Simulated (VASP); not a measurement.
# GeF₂: screened Coulomb integrals of an active space by constrained RPA: how much room the molecule needs

GeF₂, molecule in box, 3 atoms in the cell. PBE, constrained RPA for the effective Coulomb interaction; PAW potentials F_GW, Ge_d_GW (PBE set).

| Room added around the molecule (Å) | Empty bands asked for | Screened Coulomb integral, mean over all pairs of target states (eV) | Bare Coulomb integral, mean over all pairs (eV) | Screened exchange between different states, mean (eV) | Bare exchange between different states, mean (eV) | Time (s) |
|---|---|---|---|---|---|---|
| 5 | 82 | 7.95 | 9.83 | 0.69 | 1.06 | 14 |
| 7 | 184 | 8.03 | 9.43 | 0.67 | 1.06 | 40 |
| 9 | 348 | 8.01 | 9.27 | 0.66 | 1.06 | 118 |
| 11 | 588 | 7.99 | 9.20 | 0.66 | 1.07 | 403 |

## Input of the first row

INCAR.step1:
```
SYSTEM = GeF2
ENCUT    = 490            ! plane-wave cutoff, eV
PREC     = Accurate       ! precision mode
ISMEAR   = -1             ! smearing method
SIGMA    = 0.02           ! smearing width, eV
LASPH    = .True.         ! aspherical terms in the spheres
EDIFF    = 1E-7           ! SCF threshold, eV
GGA      = PE             ! functional
ALGO     = Normal         ! electronic algorithm
NELM     = 150            ! most SCF steps
LWAVE    = .True.         ! write WAVECAR
LCHARG   = .False.        ! write CHGCAR
```

INCAR.step2, as INCAR.step1 but for:
```
- NELM = 150
+ NELM = 40
+ NELMIN = 12
+ NBANDS = 96
+ LOPTICS = .True.
```

INCAR.step3:
```
SYSTEM = GeF2
ENCUT    = 490            ! plane-wave cutoff, eV
PREC     = Accurate       ! precision mode
ISMEAR   = -1             ! smearing method
SIGMA    = 0.02           ! smearing width, eV
LASPH    = .True.         ! aspherical terms in the spheres
GGA      = PE             ! functional
ALGO     = CRPA           ! electronic algorithm
NBANDS   = 96             ! bands
ENCUTGW  = 80             ! cutoff of the response function
PRECFOCK = Fast         
LOCALIZED_BASIS= BLOCH        
LWAVE    = .False.        ! write WAVECAR
LCHARG   = .False.        ! write CHGCAR
NCRPA_BANDS= 14 15        
NTARGET_STATES= 14 15         
```

KPOINTS:
```
k-points
0
Gamma
  1 1 1
```

POSCAR:
```
GeF2
1.0
    6.3100000000      0.0000000000      0.0000000000
    0.0000000000      7.4300000000      0.0000000000
    0.0000000000      0.0000000000      5.8200000000
F Ge
2 1
Direct
    0.3959271000      0.3362113100      0.4297508600
    0.5074167900      0.6637886900      0.5434278400
    0.6040729000      0.4447712000      0.5702491400
```

Commands (each step's output is kept before the next begins):
```
cat potpaw_PBE.64/F_GW/POTCAR potpaw_PBE.64/Ge_d_GW/POTCAR > POTCAR
cp INCAR.step1 INCAR
mpirun -np 8 vasp_std > vasp.out
cp INCAR.step2 INCAR
mpirun -np 8 vasp_std > vasp.out
cp INCAR.step3 INCAR
mpirun -np 8 vasp_std > vasp.out
```

VASP 6.6.1 took 14 s on 8 cores (AMD EPYC 7R13 (Zen 3)), a shared host.
